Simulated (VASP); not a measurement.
Consider the following.

```yaml
crystal:
  lattice:
    - [0.00000, 2.17000, 2.17000]
    - [2.17000, 0.00000, 2.17000]
    - [2.17000, 2.17000, 0.00000]
  atoms:
    - { symbol: Be, position: [0.25000, 0.25000, 0.25000] }
    - { symbol: Be, position: [0.75000, 0.75000, 0.75000] }
    - { symbol: C, position: [0.00000, 0.00000, 0.00000] }
```

These are PBE GGA, VASP's PBE PAW potentials (set 64) (plane waves; VASP) values and carry that method's errors. Run with 400 eV cut-off, 7×7×7 Γ-centred mesh, Fermi-Dirac smearing of 0.050 eV, potentials Be C.

At this cut-off the stress carries a Pulay error, which pulls relaxed volumes low.

Q: Give the stress tensor in GPa (positive for a compressed cell).

A: 
```
-2.46   0.00   0.00
 0.00  -2.46   0.00
 0.00   0.00  -2.46
```
The pressure is its mean diagonal, -2.46 GPa.

The structure is a typed Be2C crystal (Fm-3m). The cell was not relaxed at this level.
